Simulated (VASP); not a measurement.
Computed with PBE GGA with D3 dispersion (Becke-Johnson damping), VASP's PBE PAW potentials (set 64) (plane waves; VASP 6.6.1).

Input for VASP

KPOINTS:
```
Automatic mesh
0
Gamma
9 9 1
0 0 0
```

### POSCAR
```
TiSe2 monolayer
1.0
  3.4921436661   0.0000000000   0.0000000000
 -1.7460718330   3.0242851891   0.0000000000
  0.0000000000   0.0000000000  19.5912167057
Se Ti
2 1
Cartesian
  1.7460735791   1.0080940549   8.2341441444
 -0.0000017460   2.0161911342  11.3570725613
  0.0000000000   0.0000000000   9.7956083528
```

INCAR:
```
SYSTEM = TiSe2 monolayer
PREC = Accurate; ENCUT = 400; LREAL = .FALSE.
LASPH = .TRUE.
EDIFF = 1E-6; NELM = 100; ALGO = Normal
LMAXMIX = 4
ISMEAR = 1; SIGMA = 0.1
GGA = PE; IVDW = 12
IBRION = 2; NSW = 60; ISIF = 4
EDIFFG = -0.02
LWAVE = .FALSE.; LCHARG = .FALSE.
```

POTCAR, in this order: Se Ti_sv (PBE.64 set). Program: vasp_std.

### Question
What will the output report for the number of irreducible k-points (NKPTS), largest plane-wave count, number of space-group operations, FFT grid (NGX, NGY, NGZ)?

### Answer

```yaml
number of irreducible k-points (NKPTS): 12
largest_plane_wave_count: 3791
number_of_space_group_operations: 12
FFT grid (NGX, NGY, NGZ): 24 × 24 × 128
```

The cell is a sheet with vacuum, built from a generated structure.
